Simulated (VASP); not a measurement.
# Pd in VASP: single point with PBE+D3(BJ)

Aim: the single point of Pd with PBE+D3(BJ).

All numbers are computed with VASP 6.6.1; they aren't measurements. Logs are shortened: lines on timing, memory, paths and dates and some standing lists are left out, and cuts for length are marked.

### 1 The cell of the first run

The cell holds a slab with vacuum, 36 atoms: a = 8.252 Å, b = 8.252 Å, c = 23.238 Å, α = 90.00°, β = 90.00°, γ = 60.00°.

### 2 Single point, PBE+D3(BJ)

The input, INCAR:

```
SYSTEM = Pd
PREC = Accurate
ENCUT = 400
EDIFF = 1E-6
ISMEAR = 1
SIGMA = 0.1
LREAL = Auto
LASPH = .TRUE.
NELM = 120
ALGO = Normal
ISIF = 2
LWAVE = .FALSE.
LCHARG = .TRUE.
GGA = PE
IVDW = 12
LELF = .TRUE.
LVHAR = .TRUE.
NBANDS = 204
GGA_COMPAT = .FALSE.
NELMDL = -8
```

The input, KPOINTS:

```
Automatic mesh
0
G
  1 1 1
  0 0 0
```

The input, POSCAR:

```
Pd
1.0
    8.2519361364      0.0000000000      0.0000000000
    4.1259680682      7.1463863246      0.0000000000
    0.0000000000      0.0000000000     23.2376776414
Pd
36
Direct
    0.0000000000      0.0000000000      0.1075839000
    0.3333333300      0.0000000000      0.1075839000
    0.6666666700      0.0000000000      0.1075839000
    0.0000000000      0.3333333300      0.1075839000
    0.3333333300      0.3333333300      0.1075839000
    0.6666666700      0.3333333300      0.1075839000
    0.0000000000      0.6666666700      0.1075839000
    0.3333333300      0.6666666700      0.1075839000
    0.6666666700      0.6666666700      0.1075839000
    0.1111111100      0.1111111100      0.2042326500
    0.4444444400      0.1111111100      0.2042326500
    0.7777777800      0.1111111100      0.2042326500
    0.1111111100      0.4444444400      0.2042326500
    0.4444444400      0.4444444400      0.2042326500
    0.7777777800      0.4444444400      0.2042326500
    0.1111111100      0.7777777800      0.2042326500
    0.4444444400      0.7777777800      0.2042326500
    0.7777777800      0.7777777800      0.2042326500
    0.8888052600      0.2227552700      0.3007498700
    0.2221422500      0.2227562200      0.3007475000
    0.5554890800      0.2227320300      0.3007318900
    0.8888029400      0.5560632600      0.3007442200
    0.2221419900      0.5560799100      0.3007336600
    0.5554681700      0.5560816800      0.3007460000
    0.8888230800      0.8894126500      0.3007551300
    0.2221458000      0.8894278400      0.3007235000
    0.5554922100      0.8894165600      0.3007422700
   -0.0001168800      0.0012394600      0.3984890200
    0.3331867400      0.0012586500      0.3984902700
    0.6664926900      0.0012932600      0.3985076800
   -0.0001963500      0.3346003700      0.3985048900
    0.3332767600      0.3345631500      0.3984858700
    0.6665259400      0.3345925100      0.3984981800
   -0.0001479900      0.6678818700      0.3984797200
    0.3331280400      0.6679726500      0.3984730300
    0.6665593800      0.6679183600      0.3984933300
```

Potentials or basis: VASP PAW PBE potentials, release 64 (Pd).

Started as:

```bash
$ cat potpaw_PBE.64/Pd/POTCAR > POTCAR
$ mpirun -np 1 vasp_gam > vasp.out
```

OUTCAR:

```text
SYSTEM = Pd
   PREC = Accurate
   ENCUT = 400
   EDIFF = 1E-6
   ISMEAR = 1
   LREAL = Auto
   LASPH = .TRUE.
   NELM = 120
   ISIF = 2
   GGA = PE
   IVDW = 12
   NELMDL = -8
 IVDW          = 12

 ion  position               nearest neighbor table
   1  0.000  0.000  0.108-  12 2.75  10 2.75  16 2.75   3 2.75   2 2.75   8 2.75   4 2.75   6 2.75
                             7 2.75
   2  0.333  0.000  0.108-  10 2.75  11 2.75  17 2.75   1 2.75   4 2.75   5 2.75   8 2.75   9 2.75
                             3 2.75
   3  0.667  0.000  0.108-  12 2.75  18 2.75   1 2.75   9 2.75   6 2.75   7 2.75  11 2.75   5 2.75
                             2 2.75
   4  0.000  0.333  0.108-  13 2.75  15 2.75  10 2.75   6 2.75   5 2.75   2 2.75   1 2.75   9 2.75
                             7 2.75
   5  0.333  0.333  0.108-  14 2.75  13 2.75  11 2.75   4 2.75   2 2.75   7 2.75   3 2.75   6 2.75
                             8 2.75
   6  0.667  0.333  0.108-  15 2.75  12 2.75   4 2.75   3 2.75   1 2.75  14 2.75   5 2.75   9 2.75
                             8 2.75
   7  0.000  0.667  0.108-  18 2.75  16 2.75   8 2.75   9 2.75   1 2.75   3 2.75  13 2.75   5 2.75
                             4 2.75
   8  0.333  0.667  0.108-  16 2.75  17 2.75   7 2.75   2 2.75   1 2.75  14 2.75   9 2.75   6 2.75
                             5 2.75
   9  0.667  0.667  0.108-  18 2.75   7 2.75   3 2.75  17 2.75  15 2.75   2 2.75   4 2.75   8 2.75
                             6 2.75
  10  0.111  0.111  0.204-  26 2.75  19 2.75  20 2.75   2 2.75   1 2.75   4 2.75  11 2.75  12 2.75
                            13 2.75  17 2.75  15 2.75  16 2.75
  11  0.444  0.111  0.204-  27 2.75  20 2.75  21 2.75   2 2.75   5 2.75  10 2.75  14 2.75  13 2.75
                            17 2.75   3 2.75  18 2.75  12 2.75
[... 33 lines left out ...]
                            25 2.77
  29  0.333  0.001  0.398-  28 2.75  35 2.75  30 2.75  32 2.75  36 2.75  31 2.75  20 2.77  27 2.77
                            26 2.77
  30  0.666  0.001  0.399-  32 2.75  33 2.75  29 2.75  36 2.75  28 2.75  34 2.75  21 2.77  25 2.77
                            27 2.77
  31  1.000  0.335  0.399-  36 2.75  33 2.75  34 2.75  28 2.75  29 2.75  32 2.75  22 2.77  20 2.77
                            19 2.77
  32  0.333  0.335  0.398-  30 2.75  33 2.75  35 2.75  29 2.75  34 2.75  31 2.75  23 2.77  21 2.77
                            20 2.77
  33  0.667  0.335  0.398-  32 2.75  31 2.75  30 2.75  36 2.75  28 2.75  35 2.75  24 2.77  19 2.77
                            21 2.77
  34  1.000  0.668  0.398-  36 2.75  31 2.75  35 2.75  32 2.75  28 2.75  30 2.75  25 2.77  23 2.77
                            22 2.77
  35  0.333  0.668  0.398-  28 2.75  29 2.75  34 2.75  32 2.75  33 2.75  36 2.75  26 2.77  24 2.77
                            23 2.77
  36  0.667  0.668  0.398-  34 2.75  31 2.75  30 2.75  33 2.75  29 2.75  35 2.75  27 2.77  22 2.77
                            24 2.77

  LATTYP: Found a hexagonal cell.
 ALAT       =     8.2519361365
 C/A-ratio  =     2.8160273246

  Lattice vectors:

 A1 = (  -4.1259680682,  -7.1463863246,   0.0000000000)
 A2 = (   8.2519361364,   0.0000000000,   0.0000000000)
 A3 = (   0.0000000000,   0.0000000000,  23.2376776414)

Analysis of symmetry for initial positions (statically):
=====================================================================
 Subroutine PRICEL returns:
 Original cell was already a primitive cell.

 Routine SETGRP: Setting up the symmetry group for a
 hexagonal supercell.

 Subroutine GETGRP returns: Found  1 space group operations
 (whereof  1 operations were pure point group operations)
 out of a pool of 24 trial point group operations.

The static configuration has the point symmetry C_1 .

Analysis of symmetry for dynamics (positions and initial velocities):
=====================================================================
 Subroutine PRICEL returns:
 Original cell was already a primitive cell.

 Routine SETGRP: Setting up the symmetry group for a
 hexagonal supercell.

 Subroutine GETGRP returns: Found  1 space group operations
 (whereof  1 operations were pure point group operations)
 out of a pool of 24 trial point group operations.

The dynamic configuration has the point symmetry C_1 .

 Subroutine INISYM returns: Found  1 space group operations
 (whereof  1 operations are pure point group operations),
 and found     1 'primitive' translations

----------------------------------------------------------------------------------------

                                     Primitive cell

  volume of cell :    1370.3613

  direct lattice vectors                    reciprocal lattice vectors
     8.251936136  0.000000000  0.000000000     0.121183681 -0.069965431  0.000000000
     4.125968068  7.146386325  0.000000000     0.000000000  0.139930862  0.000000000
     0.000000000  0.000000000 23.237677641     0.000000000  0.000000000  0.043033560

  length of vectors
     8.251936136  8.251936136 23.237677641     0.139930862  0.139930862  0.043033560

  position of ions in fractional coordinates (direct lattice)
     0.000000000  0.000000000  0.107583900
     0.333333330  0.000000000  0.107583900
     0.666666670  0.000000000  0.107583900
     0.000000000  0.333333330  0.107583900
     0.333333330  0.333333330  0.107583900
     0.666666670  0.333333330  0.107583900
[... 28 lines left out ...]
     0.333128040  0.667972650  0.398473030
     0.666559380  0.667918360  0.398493330

  ion indices of the primitive-cell ions
   primitive index   ion index
                 1           1
                 2           2
                 3           3
                 4           4
                 5           5
                 6           6
[... 28 lines left out ...]
                35          35
                36          36

----------------------------------------------------------------------------------------

 KPOINTS: Automatic mesh

Automatic generation of k-mesh.
 Grid dimensions read from file:
 generate k-points for:    1    1    1

 Generating k-lattice:

  Cartesian coordinates                     Fractional coordinates (reciprocal lattice)
     0.121183681 -0.069965431  0.000000000     1.000000000  0.000000000  0.000000000
     0.000000000  0.139930862  0.000000000     0.000000000  1.000000000  0.000000000
     0.000000000  0.000000000  0.043033560     0.000000000  0.000000000  1.000000000

  Length of vectors
     0.139930862  0.139930862  0.043033560

  Shift w.r.t. Gamma in fractional coordinates (k-lattice)
     0.000000000  0.000000000  0.000000000

 Subroutine IBZKPT returns following result:
 ===========================================

 Found      1 irreducible k-points:

 Following reciprocal coordinates:
            Coordinates               Weight
  0.000000  0.000000  0.000000      1.000000
   k-points           NKPTS =      1   k-points in BZ     NKDIM =      1   number of bands    NBANDS=    204
   number of dos      NEDOS =    301   number of ions     NIONS =     36
   total plane-waves  NPLWV = 466560
   dimension x,y,z NGX =    54 NGY =   54 NGZ =  160
   dimension x,y,z NGXF=   108 NGYF=  108 NGZF=  320
   ions per type =              36
   NGX,Y,Z   is equivalent  to a cutoff of  10.88, 10.88, 11.45 a.u.
   NGXF,Y,Z  is equivalent  to a cutoff of  21.76, 21.76, 22.89 a.u.
 SYSTEM =  Pd
   PREC   = accura    normal or accurate (medium, high low for compatibility)
   ISTART =      0    job   : 0-new  1-cont  2-samecut
   ICHARG =      2    charge: 1-file 2-atom 10-const
   ISPIN  =      1    spin polarized calculation?
   LNONCOLLINEAR =      F non collinear calculations
   LSORBIT =      F    spin-orbit coupling
   LASPH  =      T    aspherical Exc in radial PAW
   ENCUT  =  400.0 eV  29.40 Ry    5.42 a.u.  13.46 13.46 37.89*2*pi/ulx,y,z
   NELM   =    120;   NELMIN=  2; NELMDL= -8     # of ELM steps
   EDIFF  = 0.1E-05   stopping-criterion for ELM
   LREAL  =      T    real-space projection
   EDIFFG = 0.1E-04   stopping-criterion for IOM
   NSW    =      0    number of steps for IOM
   IBRION =     -1    ionic relax: 0-MD 1-quasi-New 2-CG
   NFREE  =      0    steps in history (QN), initial steepest desc. (CG)
   ISIF   =      2    stress and relaxation
   ISYM   =      2    0-nonsym 1-usesym 2-fastsym
   POTIM  = 0.5000    time-step for ionic-motion
   TEBEG  =    0.0;   TEEND  =   0.0 temperature during run
   PSTRESS=    0.0 pullay stress
   NELECT =     360.0000    total number of electrons
   NUPDOWN=      -1.0000    fix difference up-down
   EMIN   =  10.00;   EMAX   =-10.00  energy-range for DOS
   EFERMI =   0.00;   METHOD = LEGACY
   ISMEAR =     1;   SIGMA  =   0.10  broadening in eV -4-tet -1-fermi 0-gaus
   EFERMI_NEDOS =   21; number of points for ismear=-14 and -15
   IALGO  =     38    algorithm
   IMIX   =      4    mixing-type and parameters
     AMIX     =   0.40;   BMIX     =  1.00
     AMIX_MAG =   1.60;   BMIX_MAG =  1.00
  volume/ion in A,a.u.               =      38.07       256.88
  Fermi-wavevector in a.u.,A,eV,Ry     =   1.048489  1.981357 14.957288  1.099330
  Thomas-Fermi vector in A             =   2.183413
   LORBIT       =      0    0 simple, 1 ext, 2 COOP (PROOUT), +10 PAW based schemes
   GGA     = PE    functional components
   LHFCALC =     F    Hartree Fock is set to
   AEXX    =    0.0000 exact exchange contribution
   IVDW    =    12    specifies the selected vdW correction
   LEPSILON=     F    determine dielectric tensor
   LRPA    =     F    only Hartree local field effects (RPA)
 non-spin polarized calculation
 Methfessel and Paxton  Order N= 1 SIGMA  =   0.10
  energy-cutoff  :      400.00
  volume of cell :     1370.36
 maximum number of plane-waves:     12485
 NGX is ok and might be reduce to    54
   NGX = 27   NGY = 27   NGZ = 75

 number of electron     359.9999878 magnetization

 Free energy of the ion-electron system (eV)
  ---------------------------------------------------
  ext. energy  EPLUGINS =         0.00000000
  ---------------------------------------------------
  free energy    TOTEN  =      -160.78927679 eV

  energy without entropy =     -160.69815104  energy(sigma->0) =     -160.75890154

 E-fermi :   0.6883     XC(G=0):  -5.8336

 val. band max:        0.6661664365   @ k =   0.0000   0.0000   0.0000
 cond. band min:       0.7343262530   @ k =   0.0000   0.0000   0.0000
 fundamental gap:      0.0681598164
 Fermi energy:         0.6883230484

 k-point     1 :       0.0000    0.0000    0.0000
  band No.  band energies     occupation
      1      -5.7018      2.00000
      2      -4.6263      2.00000
      3      -4.1577      2.00000
      4      -3.9698      2.00000
      5      -3.9165      2.00000
      6      -3.9165      2.00000
[... 184 lines left out ...]
    191       0.8733     -0.02520
    192       0.8738     -0.02482
 [bands above 192 left out]

------------------------ aborting loop because EDIFF is reached ----------------------------------------

 Edisp (eV)  -17.99332

 E8    (eV) :    -8.2357

  FORCE on cell =-STRESS in cart. coord.  units (eV):
  Direction    XX          YY          ZZ          XY          YZ          ZX
  --------------------------------------------------------------------------------------
  -------------------------------------------------------------------------------------
  Total      42.30029    42.80442   -56.58115    -0.11070    -0.04676    -0.02241
  in kB      49.45598    50.04539   -66.15265    -0.12942    -0.05467    -0.02620
  external pressure =       11.12 kB  Pullay stress =        0.00 kB

 VOLUME and BASIS-vectors are now :
 -----------------------------------------------------------------------------
  energy-cutoff  :      400.00
  volume of cell :     1370.36
      direct lattice vectors                 reciprocal lattice vectors
     8.251936136  0.000000000  0.000000000     0.121183681 -0.069965431  0.000000000
     4.125968068  7.146386325  0.000000000     0.000000000  0.139930862  0.000000000
     0.000000000  0.000000000 23.237677641     0.000000000  0.000000000  0.043033560

 POSITION                                       TOTAL-FORCE (eV/Angst)
 -----------------------------------------------------------------------------------
      0.00000      0.00000      2.50000        -0.001871     -0.001842      0.784987
      2.75065      0.00000      2.50000        -0.000399     -0.001618      0.784869
      5.50129      0.00000      2.50000         0.000012     -0.002995      0.784649
      1.37532      2.38213      2.50000        -0.000280     -0.002797      0.785097
      4.12597      2.38213      2.50000        -0.001727     -0.001872      0.784822
      6.87661      2.38213      2.50000        -0.000659     -0.002493      0.784731
[... 28 lines left out ...]
      5.50499      4.77359      9.25959        -0.010752      0.004106     -0.860614
      8.25622      4.77320      9.26006         0.008433     -0.007115     -0.859565
 -----------------------------------------------------------------------------------
    total drift:                                0.005740      0.016332     -0.023609

  FREE ENERGIE OF THE ION-ELECTRON SYSTEM (eV)
  ---------------------------------------------------
  free  energy   TOTEN  =      -178.7825992682 eV

  energy  without entropy=     -178.6914735141  energy(sigma->0) =     -178.75222402
```

Wall time 19 min (1 thread of Intel Xeon 8481C, shared host); peak memory 0.88 GiB.

What came out:

- Free energy: -178.7826 eV
- Largest force: 0.861 eV/Å
- Band gap on the k mesh: zero (filled and empty bands touch)
- Dispersion energy per atom: -0.500 eV

Forces on the atoms (eV/Å):
```
Pd  -0.002 -0.002  0.785
Pd   0.000 -0.002  0.785
Pd   0.000 -0.003  0.785
Pd   0.000 -0.003  0.785
Pd  -0.002 -0.002  0.785
Pd  -0.001 -0.002  0.785
Pd  -0.001 -0.002  0.785
Pd   0.000 -0.003  0.785
Pd  -0.002 -0.002  0.785
Pd   0.000  0.002  0.261
Pd   0.000  0.002  0.262
Pd   0.001  0.002  0.261
Pd   0.000  0.003  0.261
Pd   0.001  0.001  0.262
Pd   0.001  0.002  0.261
Pd   0.001  0.002  0.261
Pd   0.001  0.002  0.261
Pd   0.001  0.002  0.261
Pd   0.003  0.004 -0.188
Pd   0.001  0.004 -0.184
Pd   0.002  0.003 -0.190
Pd   0.002  0.003 -0.190
Pd   0.002  0.004 -0.186
Pd   0.002  0.004 -0.184
Pd   0.002  0.003 -0.184
Pd   0.002  0.003 -0.189
Pd   0.002  0.004 -0.186
Pd   0.008 -0.007 -0.859
Pd  -0.003 -0.004 -0.860
Pd  -0.010  0.004 -0.857
Pd  -0.011  0.002 -0.857
Pd   0.010 -0.008 -0.860
Pd  -0.002 -0.005 -0.859
Pd  -0.005 -0.007 -0.861
Pd  -0.011  0.004 -0.861
Pd   0.008 -0.007 -0.860
```

Caveat: the k points lie up to 0.88 Å⁻¹ apart, too coarse for converged energies, forces and pressures; there is no dipole correction, which matters where the two faces differ.

The gap in the log of VASP goes by the Fermi energy; the results here count the filled bands.